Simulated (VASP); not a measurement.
All values below come from PBE GGA with spin-orbit coupling, VASP's PBE PAW potentials (set 64) (plane waves; VASP).

Input for VASP

**POSCAR**
```
ZnTe
1
    0.0000000000     3.1197830000     3.1197830000
    3.1197830000     0.0000000000     3.1197830000
    3.1197830000     3.1197830000     0.0000000000
Zn Te
1 1
Direct
  0.5000000000   0.5000000000   0.5000000000
  0.2500000000   0.2500000000   0.2500000000
```

File KPOINTS:
```
Regular mesh
0
Gamma
 9 9 9
0 0 0
```

INCAR:
```
SYSTEM = ZnTe
PREC = Accurate
ENCUT = 300
EDIFF = 1E-6
NELM = 100
ALGO = Normal
LREAL = .FALSE.
LASPH = .TRUE.
ISMEAR = 0
SIGMA = 0.01
GGA = PE
LMAXMIX = 4
LWAVE = .FALSE.
LCHARG = .FALSE.
ISIF = 2
LSORBIT = .TRUE.
LNONCOLLINEAR = .TRUE.
MAGMOM = 0.0 0.0 0.0 0.0 0.0 0.0
GGA_COMPAT = .FALSE.
LORBIT = 11
```

POTCAR, in this order: Zn Te (PBE.64 set). Program: vasp_ncl.

At this cut-off the stress carries a Pulay error, which pulls relaxed volumes low.

### Question
What does the run give for the energy per atom (σ→0), pressure, band gap (on the k-mesh)?

### Answer

The energy per atom (σ→0) is -2.640 eV/atom and the band gap (on the k-mesh) is 0.67 eV. The pressure is -1.07 GPa.

**OSZICAR**
```
...
DAV:   8    -0.528025034581E+01   -0.23007E-03   -0.56751E-03  3324   0.791E-01    0.802E-01
DAV:   9    -0.528033640727E+01   -0.86061E-04   -0.58887E-04  3590   0.367E-01    0.224E-01
DAV:  10    -0.528045444725E+01   -0.11804E-03   -0.45386E-04  3074   0.178E-01    0.536E-02
DAV:  11    -0.528051430674E+01   -0.59859E-04   -0.96578E-05  3488   0.128E-01    0.158E-02
DAV:  12    -0.528051600174E+01   -0.16950E-05   -0.26055E-05  3330   0.990E-02    0.109E-02
DAV:  13    -0.528051795108E+01   -0.19493E-05   -0.61406E-06  3112   0.164E-02    0.477E-03
DAV:  14    -0.528051752445E+01    0.42663E-06   -0.26021E-06  2502   0.259E-02
   1 F= -.52805175E+01 E0= -.52805175E+01  d E =-.262903E-25  mag=     0.0000     0.0000    -0.0000
```

The structure is zinc-blende ZnTe from a computed database, with its cell scaled away from the database's size, which shifts the pressure and the gap; how it stands against other phases isn't given here. The cell was not relaxed at this level. The run is one of a series of settings (GGA_COMPAT = .FALSE., LNONCOLLINEAR = .TRUE., LSORBIT = .TRUE., MAGMOM = 0.0 0.0 0.0 0.0 0.0 0.0, program vasp_ncl against the base run), some of them coarse on purpose.
